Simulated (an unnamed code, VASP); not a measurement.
**CdRe (CdRe in the Bh ordering) in two plane-wave programs**

Aim: how closely do two programs agree when they are given the same cell, functional and k mesh? The cell is generated by rule, not measured, and may not be a known phase. The cell is taken from a series of runs on this material, whose earlier steps may have relaxed, scaled, displaced or heated it; both programs get it as it stands.

Calculated with the unnamed code; plane waves, with VASP 6.6.1 beside it; PBE.

The structure was built from a prototype and need not be the compound's stable phase.

## Step 1: The starting structure

The structure is hexagonal, space group P-6m2 (No. 187). The conventional cell has a = 2.950 Å, b = 2.950 Å, c = 4.818 Å, α = 90.00°, β = 90.00°, γ = 120.00°. Nearest to Cd lie 6 Cd at 2.95 Å and 6 Re at 2.95 Å. Nearest to Re lie 6 Re at 2.95 Å and 6 Cd at 2.95 Å. Farther neighbours are not listed.

Coordinates:

```xyz
2
Lattice="2.9502 0.0000 0.0000 -1.4751 2.5550 0.0000 0.0000 0.0000 4.8177" Properties=species:S:1:pos:R:3 pbc="T T T"
Cd    0.0000    1.7033    1.2044
Re    1.4751    0.8517    3.6133
```

## Step 2: VASP: relaxation of cell and atoms, PBE

The relaxed volume is the usual yardstick between codes: in a stiff, nearly cubic crystal its relative difference is about their pressure difference at one cell divided by the bulk modulus.

Lines of VASP's logs that name or quote its potential files are left out.

Input file INCAR:

```
SYSTEM = CdRe
PREC = Accurate
ENCUT = 600
EDIFF = 1E-6
ISMEAR = 0
SIGMA = 0.1
LREAL = .FALSE.
LASPH = .TRUE.
NELM = 80
ALGO = Normal
ISIF = 3
LWAVE = .FALSE.
LCHARG = .FALSE.
GGA = PE
IBRION = 2
NSW = 100
EDIFFG = -0.05
```

Input file POSCAR:

```
CdRe
1.0
    2.9502200000      0.0000000000      0.0000000000
   -1.4751100000      2.5549700000      0.0000000000
    0.0000000000      0.0000000000      4.8177100000
Cd Re
1 1
Direct
    0.3333333300      0.6666666700      0.2500000000
    0.6666666700      0.3333333300      0.7500000000
```

Input file KPOINTS:

```
Automatic mesh
0
G
  9 9 4
  0 0 0
```

The projector-augmented-wave data sets are Cd and Re (PBE family, release 64).

Started as:

```sh
$ mpirun -np 1 vasp_std > vasp.out
```

Numbers of over 12 decimals in the logs are rounded to 6 here.

What it wrote:

```text
[banner, memory and clock lines left out]
POSCAR found type information on POSCAR CdRe
 POSCAR found :  2 types and       2 ions
 LDA part: xc-table for (Slater+PW92), standard interpolation
 POSCAR, INCAR and KPOINTS ok, starting setup
 FFT: planning ... GRIDC
 FFT: planning ... GRID_SOFT
 FFT: planning ... GRID
 WAVECAR not read
 entering main loop
N       E                     dE             d eps       ncg     rms          rms(c)
DAV:   1     0.942755398945E+02    0.94276E+02   -0.10501E+04  1484   0.180E+03
DAV:   2    -0.974810264865E+01   -0.10402E+03   -0.10043E+03  1499   0.418E+02
DAV:   3    -0.124664587945E+02   -0.27184E+01   -0.26979E+01  1344   0.702E+01
DAV:   4    -0.125311561630E+02   -0.64697E-01   -0.63903E-01  1441   0.517E+00
DAV:   5    -0.125315470737E+02   -0.39091E-03   -0.39074E-03  1220   0.395E-01    0.181E+01
DAV:   6    -0.118371372584E+02    0.69441E+00   -0.11842E+00  1567   0.239E+01    0.697E+00
DAV:   7    -0.116890364283E+02    0.14810E+00   -0.33113E-01  1579   0.107E+01    0.248E+00
DAV:   8    -0.116751464959E+02    0.13890E-01   -0.37084E-02  1470   0.299E+00    0.524E-01
DAV:   9    -0.116750537116E+02    0.92784E-04   -0.12834E-03  1345   0.356E-01    0.224E-01
DAV:  10    -0.116750367984E+02    0.16913E-04   -0.18747E-04  1469   0.216E-01    0.355E-02
DAV:  11    -0.116750395266E+02   -0.27282E-05   -0.24107E-05  1497   0.105E-01    0.142E-02
DAV:  12    -0.116750392347E+02    0.29189E-06   -0.12035E-06   608   0.157E-02
   1 F= -.11675039E+02 E0= -.11670287E+02  d E =-.116750E+02
[...]
2 F= -.11513292E+02 E0= -.11509352E+02  d E =0.161747E+00
[...]
3 F= -.11804192E+02 E0= -.11799926E+02  d E =-.129153E+00
[...]
4 F= -.11804347E+02 E0= -.11800078E+02  d E =-.129308E+00
[...]
5 F= -.11829036E+02 E0= -.11825373E+02  d E =-.246890E-01
       N       E                     dE             d eps       ncg     rms          rms(c)
DAV:   1    -0.118327825631E+02   -0.37459E-02   -0.17655E-01  1411   0.964E+00    0.346E-01
DAV:   2    -0.118304112539E+02    0.23713E-02   -0.33843E-03  1245   0.988E-01    0.175E-01
DAV:   3    -0.118296774222E+02    0.73383E-03   -0.87983E-04  1544   0.454E-01    0.874E-02
DAV:   4    -0.118295749083E+02    0.10251E-03   -0.13047E-04  1292   0.122E-01    0.403E-02
DAV:   5    -0.118295679016E+02    0.70067E-05   -0.17582E-05  1367   0.528E-02    0.143E-02
DAV:   6    -0.118295679069E+02   -0.53087E-08   -0.15055E-06   632   0.211E-02
   6 F= -.11829568E+02 E0= -.11825837E+02  d E =-.252207E-01
[... lines that VASP prints between these steps are left out, but for these:]
 ZBRENT: interpolating
 reached required accuracy - stopping structural energy minimisation
```

Hardware: 1 MPI rank of an x86-64 processor (model not recorded), shared host.

From OUTCAR (step 2):

```text
 ion  position               nearest neighbor table
   1  0.333  0.667  0.250-   2 2.95   2 2.95   2 2.95   2 2.95   2 2.95   2 2.95
   2  0.667  0.333  0.750-   1 2.95   1 2.95   1 2.95   1 2.95   1 2.95   1 2.95

----------------------------------------------------------------------------------------

  volume of cell :      36.3146

  direct lattice vectors                    reciprocal lattice vectors
     2.950220000  0.000000000  0.000000000     0.338957773  0.195697014  0.000000000
    -1.475110000  2.554970000  0.000000000     0.000000000  0.391394028  0.000000000
     0.000000000  0.000000000  4.817710000     0.000000000  0.000000000  0.207567496

 Following reciprocal coordinates:
            Coordinates               Weight
  0.000000  0.000000  0.000000      1.000000
  0.111111 -0.000000  0.000000      6.000000
  0.222222 -0.000000  0.000000      6.000000
  0.333333  0.000000  0.000000      6.000000
  0.444444 -0.000000  0.000000      6.000000
  0.111111  0.111111  0.000000      6.000000
  0.222222  0.111111  0.000000     12.000000
  0.333333  0.111111  0.000000     12.000000
  0.444444  0.111111  0.000000      6.000000
  0.222222  0.222222  0.000000      6.000000
  0.333333  0.222222  0.000000     12.000000
  0.333333  0.333333  0.000000      2.000000
  0.000000  0.000000  0.250000      2.000000
  0.111111 -0.000000  0.250000     12.000000
  0.222222 -0.000000  0.250000     12.000000
  0.333333  0.000000  0.250000     12.000000
  0.444444 -0.000000  0.250000     12.000000
  0.111111  0.111111  0.250000     12.000000
  0.222222  0.111111  0.250000     24.000000
  0.333333  0.111111  0.250000     24.000000
  0.444444  0.111111  0.250000     12.000000
  0.222222  0.222222  0.250000     12.000000
  0.333333  0.222222  0.250000     24.000000
  0.333333  0.333333  0.250000      4.000000
 [... further k-points ...]
[...]
2      -4.0003      2.00000
      3      -3.7549      2.00000
      4      -3.4308      2.00000
      5      -3.1324      2.00000
      6       0.2829      2.00000
      7       2.3399      2.00000
      8       2.6020      2.00000
      9       3.6009      2.00000
     10       5.1840      1.99178
     11       7.7214      0.00000
     12      10.5914      0.00000
     13      11.1778      0.00000

 k-point    11 :       0.3333    0.2222    0.0000
  band No.  band energies     occupation
      1      -4.3202      2.00000
      2      -4.0801      2.00000
      3      -3.5945      2.00000
      4      -3.4484      2.00000
      5      -3.1808      2.00000
      6       1.9209      2.00000
      7       2.4105      2.00000
      8       2.8862      2.00000
      9       4.1591      2.00000
     10       4.5331      2.00000
     11       7.7712      0.00000
     12       9.5664      0.00000
     13      11.0751      0.00000

 k-point    12 :       0.3333    0.3333    0.0000
  band No.  band energies     occupation
      1      -3.9608      2.00000
      2      -3.8622      2.00000
      3      -3.8078      2.00000
      4      -3.7423      2.00000
      5      -3.3100      2.00000
      6       2.8334      2.00000
      7       3.2202      2.00000
      8       3.2665      2.00000
      9       3.7363      2.00000
     10       3.7962      2.00000
     11       8.1741      0.00000
     12       8.6038      0.00000
     13       9.6967      0.00000

 k-point    13 :       0.0000    0.0000    0.2500
  band No.  band energies     occupation
      1      -4.7393      2.00000
      2      -3.9474      2.00000
      3      -3.9474      2.00000
      4      -3.6912      2.00000
      5      -2.9949      2.00000
      6      -2.9949      2.00000
      7      -0.3581      2.00000
      8       2.5300      2.00000
      9       4.2801      2.00000
     10       4.2801      2.00000
     11       6.8118      0.00000
     12       6.8118      0.00000
     13      10.7175      0.00000

 [... further k-points ...]

------------------------ aborting loop because EDIFF is reached ----------------------------------------

  FORCE on cell =-STRESS in cart. coord.  units (eV):
  Direction    XX          YY          ZZ          XY          YZ          ZX
  --------------------------------------------------------------------------------------
  augment    41.64514    41.64531    42.94623     0.00000    -0.00000    -0.00000
  -------------------------------------------------------------------------------------
  Total        0.0917403      0.0917406      0.0575930      0.0000000      0.0000000      0.0000000
  in kB        4.2949903      4.2950042      2.6963221      0.0000000      0.0000000      0.0000000
  external PRESSURE =       3.7621055 kB  Pullay stress =       0.0000000 kB

 VOLUME and BASIS-vectors are now :
 -----------------------------------------------------------------------------
  energy-cutoff  :      600.00
  volume of cell :       34.22
      direct lattice vectors                 reciprocal lattice vectors
     2.823135162  0.000000000  0.000000000     0.354216126  0.204506445 -0.000000000
    -1.411567581  2.444910719  0.000000000     0.000000000  0.409012890 -0.000000000
     0.000000000  0.000000000  4.958085490     0.000000000 -0.000000000  0.201690754

 POSITION                                       TOTAL-FORCE (eV/Angst)
 -----------------------------------------------------------------------------------
     -0.00000      1.62994      1.23952         0.000000     -0.000000     -0.000000
      1.41157      0.81497      3.71856        -0.000000      0.000000      0.000000
 -----------------------------------------------------------------------------------
    total drift:                                0.000003      0.000010     -0.000000

  FREE ENERGIE OF THE ION-ELECTRON SYSTEM (eV)
  ---------------------------------------------------
  free  energy   TOTEN  =       -11.8295679069 eV

  energy  without entropy=      -11.8221055911  energy(sigma->0) =      -11.82583675

 reached required accuracy - stopping structural energy minimisation

[... 11 further parts left out ...]
```

CONTCAR:

```
CdRe
   1.00000000000000
     2.8231351620511309    0.0000000000000000    0.0000000000000000
    -1.4115675810255655    2.4449107193875617    0.0000000000000000
     0.0000000000000000    0.0000000000000000    4.9580854899001885
  Cd              Re
     1     1
Direct
     0.3333333300000021    0.6666666699999979    0.2500000000000000
     0.6666666699999979    0.3333333300000021    0.7500000000000000
```

The data set Re keeps the semicore shell frozen, which is cheaper and a little less accurate.

## Step 3: unnamed code: relaxation of cell and atoms, PBE

The unnamed code runs on its default PAW (the set named soft_2) files.

The same cell, functional, mesh and smearing now go to the unnamed code, which takes its cutoff from its data sets.

Input file input.yaml:

```yaml
crystal:
  lattice:
    - [2.95022, 0.0, 0.0]
    - [-1.47511, 2.55497, 0.0]
    - [0.0, 0.0, 4.81771]
  atoms:
    - { symbol: Cd, position: [0.33333333, 0.66666667, 0.25] }
    - { symbol: Re, position: [0.66666667, 0.33333333, 0.75] }
kpoints:
  mp_grid: { grid: [9, 9, 4] }
hamiltonian:
  xc: pbe
scf:
  occupations: { method: gaussian, width: 0.1 }
output:
  forces: true
  stress: true
  eigenvalues: true
relax:
  adjacent_minimum: "off"
  f_tol: 0.05
  max_steps: 80
  cell: { stress_tol: 0.5 }
```

Started as:

```sh
$ dft run input.yaml --threads 4 --pin off --max-ram 8192MiB --backend cpu --events-out ev --progress --plain --runs-dir out
```

What it wrote:

```text
The last accepted step is kept in <dir> (removed where the run ends without a failure and the disk answers)
Engine: dft, x86_64-unknown-linux-gnu
Pseudopotentials: kind: paw
Pseudopotential: Cd, paw, valence charge 20, recommended cutoff 420 eV (normal), Cd.paw
Pseudopotential: Re, paw, valence charge 15, recommended cutoff 420 eV (normal), Re.paw
Functional definition: PBE
  parameter kappa = 0.804
  parameter beta = 0.066725
  exchange = pbe_x(kappa = kappa, mu = beta*pi^2/3)
  correlation = pbe_c(beta = beta)
Crystal: 2 atoms, lattice volume = 36.315 Å³
Basis set: ecut = 420 eV, 701 PW (Γ), exchange–correlation on 40×40×72 points (8 copies of the dense FFT grid, shifted against one another)
Bands: 22, of which v1, the nominal top of the filled ones, is band 18 counted from 1 (17 counted from 0)
Symmetry: 12 space group operations
Space group: P-6m2 (ITA 187), of the structure as read, at distance tolerance 3.3e-5 Å
k-points: 36 of 324 (time reversal used)
Non-local potential: Cd, projectors of the file, l = 0: 3, l = 1: 2, l = 2: 2, l = 3: 1
Non-local potential: Re, projectors of the file, l = 0: 3, l = 1: 2, l = 2: 2, l = 3: 1
PAW form: soft (Blöchl's): semilocal exchange-correlation on the pseudo side does not see the compensation charge
PAW one-centre angular grid: Cd, 590 points (default); XC on 64 Gauss nodes
PAW one-centre angular grid: Re, 590 points (default); XC on 64 Gauss nodes
Initial density: superposition of atomic densities (neutral atoms: chi_scale 0, normalization atom), corrected by the library's trained network
Initial wavefunctions: pseudopotential atomic-orbital guess
Functional: x = pbe(κ = 0.804, μ = 0.219515), c = pbe(β = 0.066725)
SCF iter   1: F=—  HF=-19121.065448 eV  |F-HF|=—  |Δ(HF+E_count)|=         —  Δρ=9.04e-3  dr2=6.40e-2  ethr=1.77e-3  ⟨swp⟩=5.0  Hψ=3047  notcnv=0
preconditioner: auto → Kerker (q_TF=auto, 2.712 Å⁻¹)  [metal: Δε(μ)=0.017 eV  Ē_g=10.073 eV  σ=0.100 eV  W_gap=0.09  n_scr=10 (ndim 8)  ℏωp=26.9 eV  f_vac=0.000  D(μ)=1.54/eV (n_scr^D=10)]
SCF iter   2: F=—  HF=-19121.056129 eV  |F-HF|=—  |Δ(HF+E_count)|=   9.32e-3  Δρ=4.49e-3  dr2=1.72e-2  ethr=1.83e-4  ⟨swp⟩=1.0  Hψ=1080  notcnv=0
SCF iter   3: F=—  HF=-19121.052625 eV  |F-HF|=—  |Δ(HF+E_count)|=   3.50e-3  Δρ=1.03e-3  dr2=1.08e-3  ethr=4.93e-5  ⟨swp⟩=1.7  Hψ=840  notcnv=0
SCF iter   4: F=—  HF=-19121.052392 eV  |F-HF|=—  |Δ(HF+E_count)|=   2.33e-4  Δρ=4.16e-4  dr2=1.07e-4  ethr=3.08e-6  ⟨swp⟩=2.0  Hψ=885  notcnv=0
SCF iter   5: F=—  HF=-19121.052365 eV  |F-HF|=—  |Δ(HF+E_count)|=   2.71e-5  Δρ=1.30e-4  dr2=6.79e-6  ethr=3.06e-7  ⟨swp⟩=2.2  Hψ=1164  notcnv=0
SCF iter   6: F=—  HF=-19121.052360 eV  |F-HF|=—  |Δ(HF+E_count)|=   5.07e-6  Δρ=2.97e-5  dr2=2.34e-7  ethr=1.94e-8  ⟨swp⟩=2.1  Hψ=1125  notcnv=0
SCF iter   7: F=-19121.052360 eV  HF=-19121.052360 eV  |F-HF|=1.96e-9  |Δ(HF+E_count)|=   3.35e-8  Δρ=5.50e-6  dr2=8.28e-9  ethr=2.86e-10  ⟨swp⟩=5.4  Hψ=3051  notcnv=0
SCF 1 converged in 7 iterations: F = -19121.052360 eV  dr2 = 8.28e-9
  greatest PAW one-centre occupation: 1.000 electrons in one spin orbital (limit 2), on the Cd atom at site 0 (counted from 0), in its partial waves of l = 0
relax step   1: F+E_penalty+E_count = -19121.05236014 eV  Δ(F+E_penalty+E_count) = +0.000e0 eV  max|allowed force component| = 1.295e-16 eV/Å  Δτ_max = 0.0000 Å  P = -10.347 GPa  Ω = 36.315 Å³  (7 SCF iters, dr2 threshold 1.00e-7 eV, accepted)
[...]
relax step   2: F+E_penalty+E_count = -19121.17597725 eV  Δ(F+E_penalty+E_count) = -1.236e-1 eV  max|allowed force component| = 5.551e-17 eV/Å  Δτ_max = 0.0000 Å  P = +7.737 GPa  Ω = 32.897 Å³  energy of the carried Pulay correction = +2.242e-3 eV  (6 SCF iters, dr2 threshold 2.00e-7 eV, accepted)
[...]
relax step   3: F+E_penalty+E_count = -19121.20888006 eV  Δ(F+E_penalty+E_count) = -3.290e-2 eV  max|allowed force component| = 5.089e-17 eV/Å  Δτ_max = 0.0000 Å  P = -0.419 GPa  Ω = 34.262 Å³  energy of the carried Pulay correction = +1.319e-3 eV  (6 SCF iters, dr2 threshold 2.00e-7 eV, accepted)
[...]
relax step   4: F+E_penalty+E_count = -19121.20981228 eV  Δ(F+E_penalty+E_count) = -9.322e-4 eV  max|allowed force component| = 1.318e-16 eV/Å  Δτ_max = 0.0000 Å  P = +0.019 GPa  Ω = 34.214 Å³  energy of the carried Pulay correction = +1.351e-3 eV  (4 SCF iters, dr2 threshold 2.00e-7 eV, accepted)
[...]
relax step   5: F+E_penalty+E_count = -19121.20850848 eV  Δ(F+E_penalty+E_count) = +1.304e-3 eV  max|allowed force component| = 1.388e-16 eV/Å  Δτ_max = 0.0000 Å  P = +0.016 GPa  Ω = 34.214 Å³  stress off target by 3.79e-2 GPa  SCF on the basis re-selected at this cell (its energy is not comparable with the rows above)  (4 SCF iters)
basis re-selected at this cell: Δ(F+E_penalty+E_count) = +1.304e-3 eV, ΔP = -0.004 GPa vs the last step (what re-selecting the basis moved, of the pressure what is left beyond the Pulay correction that the steps carried, after the strain that the cell walked since its last selection, with what the two solves' SCF thresholds leave and, on support functions, any second-order correction that the steps lacked; it is no m [...]
SCF converged after 4 iterations
Free energy (F): -19121.208508 eV
Harris-Foulkes:  -19121.208508 eV  (|F-HF|=6.22e-10)
Internal energy: -19121.201016 eV  (E = F + TS)
E sigma→0 (E₀):  -19121.204762 eV
Entropy (-TS):   -0.007493 eV (-3.746 meV/atom)
Fermi energy:    19.731388 eV
--- Per-component energies (eV) ---
  E_band       = -428.862846
  E_kinetic    = 1041.818905
  E_local      = -3557.599421  (includes V_loc(G=0)·N_el)
  E_nonlocal   = 81.832620
  E_hartree    = 1604.952520
  E_xc         = -580.035776
  E_vxc        = -525.037400  (∫ρ·V_xc dr)
  E_paw        = -12740.221183  (= ΣΔE_a)
  E_vpaw       = -679.782998  (= ΣTr[D̂ρ^β])
  E_aug_tail   = -0.000061  (compensation charges beyond the density's cutoff)
  E_ewald      = -4971.948619
  E_smearing   = -0.007493  (= −TS)
  E_closure    = 0.000000  (closes the sum)
  Σ components = -19121.208508   (vs F -19121.208508, Δ=0.00e0)
--- Forces (eV/Å), atoms counted from 1 ---
  atom   1  Cd     0.00000000    -0.00000000     0.00000000
  atom   2  Re    -0.00000000     0.00000000    -0.00000000
  max |Σ_I F_I| component: 5.55e-17 eV/Å
--- Stress (GPa, compression-positive) ---
        0.004529       0.000000       0.000000
       -0.000000       0.004529      -0.000000
       -0.000000      -0.000000       0.037924
  P = ⅓ Tr σ = 0.0157 GPa (0.157 kbar)
--- Band table (eV; the first three rows and the last of 36) ---
  k-point 0: bands = [... 14 lower, 14.8238, 17.6495, 18.6033, 18.6033, 21.1952, 21.1952, 22.9854, 33.3914]
  k-point 1: bands = [... 14 lower, 13.9939, 16.8881, 18.6334, 18.6334, 21.1869, 21.1869, 25.1001, 32.3239]
  k-point 2: bands = [... 14 lower, 12.1933, 16.5382, 18.6648, 18.6648, 21.1766, 21.1766, 27.7957, 30.7757]
  k-point 35: bands = [... 14 lower, 17.1278, 17.4476, 17.9375, 19.7381, 21.6222, 24.2427, 25.2563, 25.9037]
--- Relaxed structure (4 steps of the walk, 4 accepted, 1 SCFs on fresh bases) ---
  F+E_penalty+E_count = -19121.20850848 eV   max|allowed force component| = 1.388e-16 eV/Å   (the final SCF, on the basis selected at the relaxed cell)
  cell:  # Å, volume = 34.2145 Å³
    - [2.824509, 0, 8.028351610319074e-19]
    - [-1.412254, 2.446096, -4.0141758051595353e-19]
    - [1.311028856266701e-18, 0, 4.952148]
  atoms:
    - { symbol: Cd, position: [0.333333, 0.666667, 0.250000] }
    - { symbol: Re, position: [0.666667, 0.333333, 0.75] }
```

Elapsed: 2.4 s, on 4 threads of Intel Xeon Platinum 8559C (Emerald Rapids), shared host; peak memory 0.43 GiB.

In the SCF lines HF is the Harris–Foulkes energy and dr2 the Hartree energy of the density residual, in eV; the loop may stop once dr2 is under the threshold and the program's other checks hold. Hψ counts applications of the Hamiltonian.

## Step 4: Comparison

Known differences besides the potentials themselves: the data sets hold 35 valence electrons in the unnamed code (on its default PAW (the set named soft_2) files) and 19 in VASP; the cutoff is 420 eV in the unnamed code and 600 eV in VASP; the unnamed code adds a Pulay correction to the stress that steers its cell, VASP none. Total energies have different zeros and are not compared.

Compared:

| quantity | unnamed code | VASP | difference |
| --- | --- | --- | --- |
| volume (Å³) | 34.21 | 34.22 | -0.02 % |
| edge a after relaxation, in the typed setting (Å) | 2.825 | 2.823 | +0.05 % |
| edge c after relaxation, in the typed setting (Å) | 4.952 | 4.958 | -0.12 % |

## Step 5: Summary of results

```yaml
difference_in_edge_c_after_relaxation_in_the_typed_setting_relaxation_of_cell_and_atoms_pbe: -0.12 %
```

In words: The difference in edge c after relaxation, in the typed setting is -0.12 % (relaxation of cell and atoms, PBE), within the 1.2 % picked in this series as the mark of a large difference, as far as the stopping tolerances let one tell. The data sets hold unlike numbers of valence electrons (35 in the unnamed code and 19 in VASP), so part of the differences may come from the potentials. How closely two codes agree says nothing of how well the functional describes the real material.

[Lines on the potential files, build, host, timing and source positions are cut from VASP's logs without a mark.]

[Logs are printed without paths, hosts, clocks, repeated set-up lines and the standing remarks that a program may print on its own settings, such as how far it seeks lower states.]

[Hosts, paths, dates, database ids (printed as entryN), source tags and the programs' standing remarks are cut or masked in the printed files.]

[VASP runs that did not converge can be left out without a line of their own.]
